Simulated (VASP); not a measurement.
Computed with PBE GGA, VASP's PBE PAW potentials (set 64) (plane waves; VASP 6.6.1).

VASP ran on this input.

INCAR:
```
SYSTEM = Mg2Ge
PREC = Accurate; ENCUT = 480; LREAL = .FALSE.
LASPH = .TRUE.
EDIFF = 1E-6; NELM = 100; ALGO = Normal
LMAXMIX = 4
ISMEAR = 0; SIGMA = 0.05
GGA = PE
IBRION = 2; NSW = 60; ISIF = 3
EDIFFG = -0.02
LWAVE = .FALSE.; LCHARG = .FALSE.
```

### POSCAR
```
Mg2Ge
1
   -0.0000000000     3.2095038309     3.2095038309
    3.2095038309    -0.0000000000     3.2095038309
    3.2095038309     3.2095038309     0.0000000000
Mg Ge
2 1
Direct
  0.7500000000   0.7500000000   0.7500000000
  0.2500000000   0.2500000000   0.2500000000
  0.0000000000   0.0000000000   1.0000000000
```

KPOINTS:
```
Regular mesh
0
G
  6 6 6
```

POTCAR, in this order: Mg Ge (PBE.64 set). Program: vasp_std.

What will the output report for the number of irreducible k-points (NKPTS), largest plane-wave count, number of space-group operations, FFT grid (NGX, NGY, NGZ)?

| Item | Value |
|---|---|
| number of irreducible k-points (NKPTS) | 16 |
| largest plane-wave count | 1596 |
| number of space-group operations | 48 |
| FFT grid (NGX, NGY, NGZ) | 32 × 32 × 32 |

The structure comes from a computed database's Mg2Ge entry (Fm-3m); how it stands against other phases isn't given here. It was relaxed first. The start is the result of an earlier pass.
